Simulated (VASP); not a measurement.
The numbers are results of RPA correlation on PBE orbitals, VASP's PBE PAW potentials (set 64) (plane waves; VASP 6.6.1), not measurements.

VASP input:

POSCAR:
```
GaP
1
    0.0000000000     2.7958110000     2.7958110000
    2.7958110000     0.0000000000     2.7958110000
    2.7958110000     2.7958110000     0.0000000000
Ga P
1 1
Direct
  0.0000000000   0.0000000000   0.0000000000
  0.2500000000   0.2500000000   0.2500000000
```

### KPOINTS
```
Automatic mesh
0
Gamma
4 4 4
0 0 0
```

INCAR:
```
SYSTEM = GaP
PREC = Normal
ENCUT = 500
ALGO = ACFDT
LREAL = .FALSE.
LASPH = .TRUE.
ISMEAR = 0
SIGMA = 0.01
GGA = PE
LWAVE = .FALSE.
LCHARG = .FALSE.
NBANDS = 1124
NOMEGA = 12
ENCUTGW = 300
```

POTCAR, in this order: Ga_d_GW P_GW (PBE.64 set). Program: vasp_std. Read from the step before: WAVECAR, WAVEDER.

Output

**OUTCAR**
```
 ion  position               nearest neighbor table
   1  0.000  0.000  0.000-   2 2.42   2 2.42   2 2.42   2 2.42
   2  0.250  0.250  0.250-   1 2.42   1 2.42   1 2.42   1 2.42
  LATTYP: Found a face centered cubic cell.
 ALAT       =     5.5916220000
 Subroutine PRICEL returns:
 Original cell was already a primitive cell.
 Subroutine GETGRP returns: Found 24 space group operations
The static configuration has the point symmetry T_d .
The dynamic configuration has the point symmetry T_d .
 Subroutine INISYM returns: Found 24 space group operations
 Subroutine IBZKPT returns following result:
 Found      8 irreducible k-points:

 Following reciprocal coordinates:
            Coordinates               Weight
  0.000000  0.000000  0.000000      1.000000
  0.250000  0.000000  0.000000      8.000000
  0.500000  0.000000  0.000000      4.000000
  0.250000  0.250000  0.000000      6.000000
  0.500000  0.250000  0.000000     24.000000
 -0.250000  0.250000  0.000000     12.000000
  0.500000  0.500000  0.000000      3.000000
 -0.250000  0.500000  0.250000      6.000000
 Subroutine IBZKPT_HF returns following result:
...
```

File OSZICAR:
```
energies w=
    0.000    0.293    0.000    0.960    0.000    1.898    0.000    3.402
    0.000    5.986    0.000   10.603    0.000   19.098    0.000   35.167
    0.000   66.518    0.000  130.285    0.000  270.978    0.000  679.639
NQ=   1    0.0000    0.0000    0.0000,
 performed       7605000 updates of chi_q(r,r)
NQ=   2    0.2500    0.0000    0.0000,
 performed      15210000 updates of chi_q(r,r)
NQ=   3    0.5000    0.0000    0.0000,
 performed      22815000 updates of chi_q(r,r)
NQ=   4    0.2500    0.2500    0.0000,
 performed      30420000 updates of chi_q(r,r)
NQ=   5    0.5000    0.2500    0.0000,
 performed      38025000 updates of chi_q(r,r)
NQ=   6   -0.2500    0.2500    0.0000,
 performed      45630000 updates of chi_q(r,r)
NQ=   7    0.5000    0.5000    0.0000,
 performed      53235000 updates of chi_q(r,r)
NQ=   8   -0.2500    0.5000    0.2500,
 performed      60840000 updates of chi_q(r,r)
```

### OUTCAR
```


      cutoff energy     smooth cutoff   RPA   correlation   Hartree contr. to MP2
---------------------------------------------------------------------------------
            300.000           240.000      -18.1745714046      -30.2228559015
            285.714           228.571      -18.1074291036      -30.1222813698
            272.109           217.687      -18.0312134374      -30.0059441774
            259.151           207.321      -17.9443107002      -29.8712745665
            246.811           197.449      -17.8470506876      -29.7187332192
            235.058           188.046      -17.7381226962      -29.5463744314
            223.865           179.092      -17.6179704518      -29.3550546359
            213.204           170.564      -17.4861966119      -29.1444186078
  linear regression
  converged value                          -19.2205958350      -31.8689091142
```
(Selected blocks of OUTCAR.)

The mesh is coarse, so the correlation energy is not converged in k-points.

The compound is GaP in the zinc blende structure. This cell is one point of a volume scan, at 1.08 of the reference volume. The k-mesh is coarse (spacing up to 0.49 per Å, 2π included), so the numbers may not be converged in it.
